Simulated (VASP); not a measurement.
A cell of Zn (hcp) near equilibrium:

```
Zn
1.0
    1.33565    -2.31342     0.00000
    1.33565     2.31342     0.00000
    0.00000     0.00000     4.85334
Zn
2
Direct
  0.33333   0.66667   0.25000
  0.66667   0.33333   0.75000
```

Method: PBE GGA, VASP's PBE PAW potentials (set 64) (plane waves; VASP).

| run | ΔE (meV/atom) | σxx | σyy | σzz | largest shear component, with its sign (GPa) | largest force (eV/Å) |
|---|---|---|---|---|---|---|
| as it is | 0.0 | 0.64 | 0.64 | 0.34 | 0.00 | 0.000 |
| after one change | 0.8 | 0.68 | 0.66 | 0.41 | -0.06 | 0.045 |
Stress is in GPa, positive when the cell is compressed.

**Question.** Which change was made?
A. atom 2 (Zn) moved by -0.075 Å along x
B. uniaxial strain of +1.0 % along x
C. biaxial strain of -3.0 % in the yz plane
D. isotropic strain of -1.5 %

**Answer.** A, atom 2 (Zn) moved by -0.075 Å along x

The compound is Zn in the hcp structure.
